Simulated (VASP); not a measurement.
Method: HSE06 screened hybrid, VASP's PBE PAW potentials (set 64) (plane waves; VASP).

VASP input:

File POSCAR:
```
In31P32
1
   11.9995217332     0.0000000000     0.0000000000
    0.0000000000    11.9995217332     0.0000000000
    0.0000000000     0.0000000000    11.9995217332
In P
31 32
Direct
  0.4996657085   0.0005246211   0.0003213848
  0.7490643960   0.2501665154   0.9998377278
  0.7493116444   0.9994343371   0.2505297309
  0.0004392478   0.0004963058   0.0003583629
  0.2508032961   0.2510056481   0.0004674452
  0.4996624280   0.4998489317   0.0000629689
  0.7494677437   0.7493276737   0.0005351643
  0.2508173918   0.0005955648   0.2509231006
  0.5034247778   0.2543955475   0.2544719755
  0.7454284203   0.4967339044   0.2543079666
  0.4996156338   0.0002042627   0.4999635234
  0.7454172172   0.2542409499   0.4968835901
  0.7491990931   0.0007833539   0.7494357005
  0.9999723381   0.4995258920   0.0004377500
  0.2503922246   0.7493062479   0.9998671372
  0.0004117910   0.2507486529   0.2507916483
  0.2540294729   0.5032562205   0.2538196141
  0.4974362721   0.7458433928   0.2535490378
  0.9996826438   0.0003935844   0.4996118611
  0.2540117503   0.2539689572   0.5030239467
  0.7475261044   0.7475108237   0.5014127204
  0.2504825407   0.9994903421   0.7493273396
  0.4971116647   0.2539745986   0.7455736708
  0.7476001028   0.5010913161   0.7476384491
  0.9995516277   0.7493646258   0.2505751260
  0.0002091409   0.4995491203   0.4998115035
  0.2534944329   0.7459779340   0.4973136894
  0.9998899826   0.2502069496   0.7491044133
  0.2538440107   0.4972516903   0.7456805632
  0.5015595976   0.7476223177   0.7479209268
  0.0004951833   0.7494015926   0.7493856023
  0.6247632129   0.1255651295   0.1259574925
  0.8740739576   0.3746405934   0.1257929086
  0.8740046988   0.1258421595   0.3747667228
  0.1254431583   0.1254291253   0.1254215497
  0.3753217870   0.3751166525   0.1262897832
  0.6249554708   0.6245576861   0.1258688145
  0.8751487888   0.8750748103   0.1248561134
  0.3752917786   0.1262831272   0.3751489649
  0.6165057631   0.3833664210   0.3835125188
  0.8740837188   0.6243621340   0.3747894700
  0.6247310127   0.1260180902   0.6246669980
  0.8741691289   0.3745308672   0.6245474250
  0.8750843425   0.1250262846   0.8750622695
  0.1253706060   0.6249622066   0.1256189807
  0.3747818086   0.8743617901   0.1256989004
  0.1262813352   0.3751571740   0.3750187379
  0.3821567268   0.6179319858   0.3822027757
  0.6245010235   0.8740190147   0.3749005147
  0.1256846343   0.1253447069   0.6246565489
  0.3825364225   0.3826081895   0.6172515749
  0.6217405843   0.6216516190   0.6218031694
  0.8745703400   0.8748822490   0.6253677644
  0.3747456533   0.1257825534   0.8741643156
  0.6244919299   0.3746372344   0.8742011343
  0.8748678132   0.6250594031   0.8748855830
  0.1255155705   0.8744102167   0.3748776421
  0.1258526243   0.6247412210   0.6247153820
  0.3748322759   0.8739130541   0.6246592024
  0.1255312619   0.3748951631   0.8741931421
  0.3746178733   0.6246516256   0.8741530826
  0.6252584260   0.8751784274   0.8752902722
  0.1249473918   0.8750062104   0.8751406046
```

### INCAR
```
SYSTEM = In31P32
PREC = Normal; ENCUT = 400; LREAL = Auto
LASPH = .True.; ISYM = 0
EDIFF = 1E-5; NELM = 50; NELMIN = 4
ALGO = Normal; LMAXMIX = 4
ISMEAR = 0; SIGMA = 0.05
GGA = PE; LHFCALC = .True.; AEXX = 0.25
HFSCREEN = 0.2; PRECFOCK = Fast
ISPIN = 2; MAGMOM = 63*0.0159; NUPDOWN = 1
ISIF = 0
LWAVE = .False.; LCHARG = .False.; LORBIT = 10
```

KPOINTS:
```
K-points
0
G
1 1 1
0 0 0
```

POTCAR, in this order: In P (PBE.64 set). Program: vasp_gam. Read from the step before: WAVECAR.

Output of the run:

**OSZICAR**
```
       N       E                     dE             d eps       ncg     rms          rms(c)
DAV:   1    -0.307560305611E+03   -0.30756E+03   -0.15142E+01   636   0.710E+00    0.123E+01
DAV:   2    -0.307785295503E+03   -0.22499E+00   -0.10342E+00   746   0.152E+00    0.840E+00
DAV:   3    -0.307760288157E+03    0.25007E-01   -0.17386E-01   770   0.702E-01    0.495E+00
DAV:   4    -0.307747557583E+03    0.12731E-01   -0.80812E-02   745   0.458E-01    0.275E+00
DAV:   5    -0.307741224424E+03    0.63332E-02   -0.11463E-02   816   0.178E-01    0.153E+00
DAV:   6    -0.307737882592E+03    0.33418E-02   -0.24013E-03   736   0.817E-02    0.834E-01
DAV:   7    -0.307736705594E+03    0.11770E-02   -0.11526E-03   729   0.552E-02    0.436E-01
DAV:   8    -0.307736342910E+03    0.36268E-03   -0.43172E-04   713   0.337E-02    0.224E-01
DAV:   9    -0.307736247869E+03    0.95041E-04   -0.21956E-04   738   0.217E-02    0.112E-01
DAV:  10    -0.307736234702E+03    0.13168E-04   -0.96358E-05   705   0.129E-02    0.563E-02
DAV:  11    -0.307736235453E+03   -0.75154E-06   -0.32703E-05   505   0.815E-03
   1 F= -.30773624E+03 E0= -.30773624E+03  d E =-.493583E-12  mag=     1.0000
```

OUTCAR:
```
------------------------ aborting loop because EDIFF is reached ----------------------------------------
  volume of cell :     1727.79
      direct lattice vectors                 reciprocal lattice vectors
    11.999521733  0.000000000  0.000000000     0.083336655  0.000000000  0.000000000
     0.000000000 11.999521733  0.000000000     0.000000000  0.083336655  0.000000000
     0.000000000  0.000000000 11.999521733     0.000000000  0.000000000  0.083336655
  FREE ENERGIE OF THE ION-ELECTRON SYSTEM (eV)
  ---------------------------------------------------
  free  energy   TOTEN  =      -307.7362354531 eV

  energy  without entropy=     -307.7362354531  energy(sigma->0) =     -307.73623545

  exchange ACFDT corr.  =         0.00000000  see jH, gK, PRB 81, 115126

 total charge

# of ion       s       p       d       tot
------------------------------------------
    1        1.177   1.398   0.229   2.804
    2        1.169   1.419   0.235   2.824
    3        1.169   1.419   0.235   2.824
    4        1.169   1.421   0.236   2.826
    5        1.170   1.418   0.235   2.822
    6        1.168   1.418   0.236   2.822
    7        1.170   1.418   0.235   2.823
    8        1.170   1.418   0.235   2.824
    9        1.173   1.406   0.230   2.809
   10        1.174   1.399   0.230   2.803
   11        1.168   1.418   0.236   2.821
   12        1.174   1.401   0.230   2.805
   13        1.170   1.418   0.235   2.824
   14        1.177   1.396   0.228   2.802
   15        1.170   1.420   0.236   2.825
   16        1.170   1.419   0.236   2.825
   17        1.173   1.408   0.230   2.811
   18        1.174   1.403   0.230   2.807
   19        1.177   1.396   0.228   2.802
   20        1.173   1.407   0.230   2.810
   21        1.173   1.412   0.231   2.816
   22        1.169   1.419   0.235   2.824
   23        1.174   1.402   0.230   2.807
   24        1.173   1.411   0.231   2.815
   25        1.170   1.419   0.235   2.824
   26        1.168   1.418   0.236   2.822
   27        1.174   1.403   0.230   2.808
   28        1.170   1.419   0.235   2.824
   29        1.174   1.401   0.230   2.805
   30        1.173   1.410   0.230   2.813
   31        1.170   1.417   0.235   2.821
   32        1.024   1.475   0.000   2.499
   33        1.025   1.473   0.000   2.498
   34        1.025   1.473   0.000   2.498
   35        1.021   1.483   0.000   2.504
   36        1.018   1.485   0.000   2.503
   37        1.018   1.485   0.000   2.503
   38        1.020   1.483   0.000   2.503
   39        1.018   1.485   0.000   2.504
   40        1.062   1.393   0.000   2.455
   41        1.018   1.485   0.000   2.503
   42        1.018   1.485   0.000   2.504
   43        1.018   1.485   0.000   2.504
   44        1.020   1.483   0.000   2.503
   45        1.024   1.475   0.000   2.499
   46        1.025   1.473   0.000   2.498
   47        1.018   1.485   0.000   2.503
   48        1.061   1.394   0.000   2.455
   49        1.018   1.486   0.000   2.504
   50        1.024   1.475   0.000   2.499
   51        1.061   1.393   0.000   2.455
   52        1.061   1.396   0.000   2.457
   53        1.024   1.475   0.000   2.499
   54        1.025   1.473   0.000   2.498
   55        1.018   1.485   0.000   2.504
   56        1.024   1.475   0.000   2.499
   57        1.025   1.473   0.000   2.498
   58        1.018   1.486   0.000   2.504
   59        1.018   1.486   0.000   2.504
   60        1.025   1.473   0.000   2.498
   61        1.018   1.486   0.000   2.504
   62        1.024   1.475   0.000   2.499
   63        1.020   1.483   0.000   2.503
--------------------------------------------------
tot         69.162  90.771   7.215 167.149

 magnetization (x)

# of ion       s       p       d       tot
------------------------------------------
    1       -0.004   0.003   0.003   0.002
    2       -0.001  -0.001   0.002  -0.000
    3       -0.001  -0.001   0.002  -0.001
    4       -0.001  -0.000   0.001   0.000
    5       -0.002  -0.004   0.002  -0.004
    6       -0.000  -0.000   0.000   0.000
    7       -0.000   0.003  -0.001   0.002
    8       -0.002  -0.004   0.002  -0.004
    9       -0.004  -0.009   0.004  -0.008
   10       -0.005   0.011   0.009   0.015
   11       -0.000  -0.000   0.000   0.000
   12       -0.005   0.011   0.009   0.015
   13       -0.000   0.003  -0.001   0.002
   14       -0.004   0.003   0.003   0.003
   15       -0.001  -0.001   0.002  -0.001
   16       -0.002  -0.004   0.002  -0.003
   17       -0.004  -0.008   0.005  -0.007
   18       -0.005   0.010   0.009   0.014
   19       -0.004   0.003   0.003   0.003
   20       -0.004  -0.009   0.005  -0.008
   21        0.005  -0.001  -0.008  -0.004
   22       -0.001  -0.001   0.002  -0.001
...
```
(Selected blocks of OUTCAR.)

### OUTCAR
```
 val. band max:        2.7000898295   @ k =   0.0000   0.0000   0.0000

 cond. band min:       3.2835554120   @ k =   0.0000   0.0000   0.0000


 Fermi energy:         2.9454434770

 spin component 1

 k-point     1 :       0.0000    0.0000    0.0000
  band No.  band energies     occupation
      1      -9.5193      1.00000
      2      -8.7517      1.00000
      3      -8.7475      1.00000
      4      -8.7300      1.00000
      5      -8.7295      1.00000
      6      -8.7140      1.00000
      7      -8.6481      1.00000
      8      -8.1777      1.00000
      9      -8.1681      1.00000
     10      -8.1495      1.00000
     11      -8.1487      1.00000
     12      -8.1476      1.00000
     13      -8.1368      1.00000
     14      -8.1282      1.00000
     15      -8.1271      1.00000
     16      -8.1264      1.00000
     17      -8.1204      1.00000
     18      -8.1196      1.00000
     19      -8.1076      1.00000
     20      -8.0672      1.00000
     21      -8.0613      1.00000
     22      -8.0060      1.00000
     23      -7.7828      1.00000
     24      -7.4609      1.00000
     25      -7.4596      1.00000
     26      -7.4561      1.00000
     27      -7.4191      1.00000
     28      -7.4133      1.00000
     29      -7.4075      1.00000
     30      -7.3882      1.00000
     31      -7.3869      1.00000
     32      -7.2507      1.00000
     33      -3.2393      1.00000
     34      -3.2386      1.00000
     35      -3.2207      1.00000
     36      -3.1402      1.00000
     37      -3.1392      1.00000
     38      -3.1306      1.00000
     39      -3.1126      1.00000
     40      -3.0680      1.00000
     41      -3.0670      1.00000
     42      -3.0600      1.00000
     43      -3.0542      1.00000
     44      -3.0513      1.00000
     45      -2.7273      1.00000
     46      -2.2719      1.00000
     47      -2.2715      1.00000
     48      -2.2576      1.00000
     49      -2.2565      1.00000
...
```

The supercell is sampled at Γ alone, which is coarse: total energies, pressure and levels can be off, energies of defects by several tenths of an eV. Unless said otherwise, spin-orbit coupling is left out, though it shifts the bands of the heavy elements here.

The cell is a supercell with a defect, built from InP (zinc blende): vac_In. The cell's shape comes from a PBE relaxation. The vacancy is neutral, and its total moment is held at 1 μB (NUPDOWN = 1). The high-spin state with 3 μB isn't tried here and may lie lower. The "val. band max" and "cond. band min" are the highest filled and lowest empty levels of the cell with the vacancy, so they don't give the gap of InP.
